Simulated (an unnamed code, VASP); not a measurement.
# Two plane-wave programs on In3TeW

```
In Te W
1.0
     5.02239    0.00000    0.00000
     0.00000    5.02239    0.00000
     0.00000    0.00000    5.02239
In Te W
3 1 1
Direct
  0.50000 0.50000 0.00000
  0.00000 0.50000 0.50000
  0.50000 0.00000 0.50000
  0.00000 0.00000 0.00000
  0.50000 0.50000 0.50000
```

Change from the starting cell: species swapped into the Ce3InC type (Pm-3m, No. 221).

Alike in both runs: task relaxation of cell and atoms; functional PBE; k mesh 4 × 4 × 4; occupations gaussian, width 0.1 eV; no spin polarisation.

|  | VASP | unnamed code |
| --- | --- | --- |
| version | VASP 6.6.1 | unnamed code |
| potentials or method | VASP PAW PBE potentials, release 64 (In_d, Te, W_sv) | scalar-relativistic, plane waves, PAW |
| plane-wave cutoff (eV) | 600 | 420 |
| valence electrons in the cell | 59 | 69 |

```csv
,VASP,unnamed code,unnamed code less VASP
"gap on the k mesh at the Fermi level, each at its own relaxed structure (eV)",none,none,-
relaxed volume (Å³/atom),31.43,31.38,-0.042
relaxed cell length with the largest relative difference (Å),5.396,5.394,-0.0024
energy change over the relaxation (meV/atom),-253,-252,+0.9
```

A gap of «none» marks a metal or a gap that the smearing closes. The two sets of potentials don't hold the same shells in valence.

Caveats: the volume moved by over 15 % (VASP). The runs have no spin-orbit coupling, so splittings on Te, W are missing.

How long it took:

- unnamed code: 20 s of wall time on 1 thread of an Arm Neoverse V2, started by `dft run input.yaml --threads 1 --pin off --max-ram 2048MiB --backend cpu --events-out ev --progress --plain --runs-dir out`.

Each run was timed once on a shared host, so it is rough. The unnamed code's time covers its whole relaxation, of 5 steps. The unnamed code was a development build. These times show the scale of the cost.
